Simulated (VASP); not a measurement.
The input files of a VASP run:

### POSCAR
```
ZnGeP2
1
   -2.7027360000     2.7027360000     5.3282850000
    2.7027360000    -2.7027360000     5.3282850000
    2.7027360000     2.7027360000    -5.3282850000
Zn Ge P
2 2 4
Direct
  0.7500000000   0.2500000000   0.5000000000
  0.0000000000   0.0000000000   0.0000000000
  0.2500000000   0.7500000000   0.5000000000
  0.5000000000   0.5000000000   0.0000000000
  0.1295600000   0.6250000000   0.0045600000
  0.3750000000   0.3795600000   0.5045600000
  0.6204400000   0.1250000000   0.9954400000
  0.8750000000   0.8704400000   0.4954400000
```

**KPOINTS**
```
Automatic mesh
0
Gamma
5 5 5
0 0 0
```

INCAR:
```
! general
SYSTEM       =ZnGeP2
PREC         =Accurate
ENCUT        =300
LREAL        =.False.
LASPH        =.True.

! electronic loop
EDIFF        =1E-6
NELM         =100
ALGO         =Normal
LMAXMIX      =4

! smearing
ISMEAR       =-1
SIGMA        =0.02

! functional
GGA          =PE
GGA_COMPAT   =.False.

! spin
MAGMOM       =24*0.0
LSORBIT      =.True.
LNONCOLLINEAR=.True.

! ions
ISIF         =2

! output
LWAVE        =.False.
LCHARG       =.False.
LORBIT       =11
```

POTCAR, in this order: Zn Ge_d P (PBE.64 set). Program: vasp_ncl.

Task: Translate this PBE+SOC calculation to Quantum ESPRESSO's pw.x.

Result: One equivalent input (not run):
```
&CONTROL
  calculation = 'scf'
  pseudo_dir = './pseudo'
  outdir = './out'
  tprnfor = .true.
  tstress = .true.
/
&SYSTEM
  ibrav = 0
  nat = 8
  ntyp = 3
  ecutwfc = 84
  occupations = 'smearing'
  smearing = 'fermi-dirac'
  degauss = 0.00147
  input_dft = 'pbe'
  noncolin = .true.
  lspinorb = .true.
/
&ELECTRONS
  conv_thr = 7.3e-08
  electron_maxstep = 100
/
ATOMIC_SPECIES
  Zn 65.380 Zn.upf
  Ge 72.630 Ge.upf
  P 30.974 P.upf
CELL_PARAMETERS angstrom
    -2.7027360    2.7027360    5.3282850
     2.7027360   -2.7027360    5.3282850
     2.7027360    2.7027360   -5.3282850
ATOMIC_POSITIONS crystal
  Zn   0.7500000  0.2500000  0.5000000
  Zn   0.0000000  0.0000000  0.0000000
  Ge   0.2500000  0.7500000  0.5000000
  Ge   0.5000000  0.5000000  0.0000000
  P    0.1295600  0.6250000  0.0045600
  P    0.3750000  0.3795600  0.5045600
  P    0.6204400  0.1250000  0.9954400
  P    0.8750000  0.8704400  0.4954400
K_POINTS automatic
  5 5 5 0 0 0
```
Limits of the translation: the potentials are each code's own (VASP's PAW set, PseudoDojo norm-conserving files, fully relativistic, in pw.x), so ENCUT and ecutwfc are chosen apart and not converted; conv_thr bounds pw.x's estimated SCF error, while EDIFF bounds the energy change between steps.

The structure comes from a computed database's ZnGeP2 entry; how it stands against other phases isn't given here. The cell was not relaxed at this level. The run is one of a series of settings (GGA_COMPAT = .FALSE., LNONCOLLINEAR = .TRUE., LSORBIT = .TRUE., MAGMOM = 0.0 0.0 0.0 0.0 0.0 0.0 0.0 0.0 0.0 0.0 0.0 0.0 0.0 0.0 0.0 0.0 0.0 0.0 0.0 0.0 0.0 0.0 0.0 0.0, program vasp_ncl against the base run), some of them coarse on purpose.
